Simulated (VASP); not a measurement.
# TlRu with r2SCAN: from relaxation to properties

What structure does TlRu take at this level, and what are its properties? The steps: relaxing cell and atoms (r2SCAN), second relaxation, single point with fields (r2SCAN), bands along the symmetry lines (r2SCAN), density of states (r2SCAN), elastic constants (r2SCAN) and bands along the symmetry lines (r2SCAN + SOC). The cell is generated by rule, not measured, and may not be a known phase. Left out of this account: 1 further run (relaxation: it shows nothing beyond the runs told).

Program: VASP 6.6.1. Level of theory: r2SCAN; plane waves and PAW (Tl_d, Ru_pv), in the first sound run; inputs show where later runs differ. Results are calculated unless marked as measured.

## (1) Set-up

Before any relaxation, the start is as follows. It takes space group P6/mmm (No. 191, hexagonal). The conventional cell has a = 3.547 Å, b = 3.547 Å, c = 4.937 Å, α = 90.00°, β = 90.00°, γ = 120.00°. Tl has 2 Ru at 2.47 Å nearest. Nearest to Ru lie 2 Tl at 2.47 Å. Farther neighbours are not listed.

## (2) Relaxing cell and atoms (r2SCAN)

Properties are meant for the cell that this level of theory prefers, so cell and atoms are relaxed first (ISIF = 3) until forces and stress are small; EDIFFG sets the threshold. r2SCAN adds the kinetic-energy density, costs more than a GGA and is run with LASPH.

The input, INCAR:

```
SYSTEM = TlRu
PREC = Accurate
ENCUT = 400
EDIFF = 1E-06
NELM = 100
ISMEAR = -1
SIGMA = 0.05
LREAL = .FALSE.
ALGO = Normal
METAGGA = R2SCAN
LASPH = .TRUE.
LORBIT = 11
LWAVE = .FALSE.
LCHARG = .FALSE.
IBRION = 2
NSW = 60
ISIF = 3
EDIFFG = -0.01
```

The input, POSCAR:

```
TlRu
1.0
    3.5471462100      0.0000000000      0.0000000000
   -1.7735731100      3.0719187300      0.0000000000
    0.0000000000      0.0000000000      4.9370145800
Tl Ru
1 1
Direct
    0.0000000000      0.0000000000      0.0000000000
    0.0000000000      0.0000000000      0.5000000000
```

The input, KPOINTS:

```
Automatic mesh
0
Gamma
7 7 5
0 0 0
```

The projector-augmented-wave data sets are Tl_d and Ru_pv (PBE family, release 64).

The run is started by

```sh
mpirun -np 1 vasp_std
```

Then come: second relaxation; single point with fields (r2SCAN); bands along the symmetry lines (r2SCAN); density of states (r2SCAN); elastic constants (r2SCAN); bands along the symmetry lines (r2SCAN + SOC).

Before running: what should come out for the relaxed volume?

With r2SCAN, TlRu relaxes to 20.03 Å³/atom in space group P6/mmm (held by the symmetry of the run) and comes out as a metal. Not obtained: elastic constants (r2SCAN), because the run hit its time limit. Bands along the symmetry lines (r2SCAN): Of the bands kept, 2 cross the Fermi level on this path.

```
relaxed volume                    : 20.03 Å³/atom
relaxed conventional cell a, b, c : 2.912, 2.912, 5.452 Å; angles 90.0, 90.0, 120.0°
band gap                          : none, a metal
band gap (r2SCAN + SOC)           : none, a metal
```

Bands along the symmetry lines (r2SCAN + SOC): Of the bands kept, 4 cross the Fermi level on this path (spinor bands, one electron each). The k-sampling is coarse for a metal, so the Fermi level, pressures and the shape of the cell carry errors. With an odd electron count and no spin the cell is a metal by construction. No search among competing phases was made. All values are for a static lattice at zero temperature.

Wall times in the study that this comes from, which may hold more runs than are used here (VASP, TlRu, 2 atoms, cutoff 400 eV), all on 1 MPI rank of AMD EPYC 9R14 (Zen 4), shared host:

| run | level | k-mesh | wall time |
| --- | --- | --- | --- |
| cell relaxation | r2SCAN | 7×7×5 | 6.1 min |
| cell relaxation | r2SCAN | 9×9×4 | 2.6 min |
| SCF | r2SCAN | 9×9×4 | 49 s |
| SCF and bands | r2SCAN | 9×9×4 | 2 min |
| SCF and DOS | r2SCAN | 13×13×6 | 1.7 min |
| SCF and bands | r2SCAN, spin-orbit | 7×7×4 | 12 min |
| relaxation of atoms | r2SCAN | 11×11×5 | 66 s |

[Lines on the potential files, build, host, timing and source positions are cut from VASP's logs without a mark.]

[Logs are printed without paths, hosts, clocks, repeated set-up lines and the standing remarks that a program may print on its own settings, such as how far it seeks lower states.]

[Hosts, paths, dates, database ids (printed as entryN), source tags and the programs' standing remarks are cut or masked in the printed files.]

[A measured line is paired with the nearest computed mode of its activity, which favours agreement.]

[In band tables of VASP the shares of atoms and orbitals are scaled to a sum of 1 inside the atoms' spheres.]
